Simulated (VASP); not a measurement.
Here is the system:

```
CdS
1.0
    4.13872     0.00000     0.00000
   -2.06936     3.58423     0.00000
    0.00000     0.00000    13.54909
Cd S
4 4
Direct
  0.03771   0.03520   0.99490
  0.01398   0.01559   0.50094
  0.65332   0.31349   0.75640
  0.32174   0.64077   0.24448
  0.98752   0.98713   0.81591
  0.96187   0.95662   0.31471
  0.68578   0.37570   0.55650
  0.33807   0.67551   0.06742
```

Level of theory: PBE GGA, VASP's PBE PAW potentials (set 64) (plane waves; VASP). Run with 300 eV cut-off, 6×6×2 Γ-centred mesh, first-order Methfessel-Paxton smearing of 0.20 eV, potentials Cd S.

At this cut-off the stress carries a Pulay error, which pulls relaxed volumes low.

Q: Predict the energy per atom (σ→0), pressure, band gap (on the k-mesh) with the smallest direct gap where there is one.

A: 
```
Item                                          Value
-----------------------------------  --------------
band gap (on the k-mesh)                    0.83 eV
smallest direct gap (on the k-mesh)         0.83 eV
energy per atom (σ→0)                -3.022 eV/atom
pressure                                   2.74 GPa
```

The structure was generated: CdS was put into an ordered model structure, which need not be its known phase. The cell was not relaxed at this level.
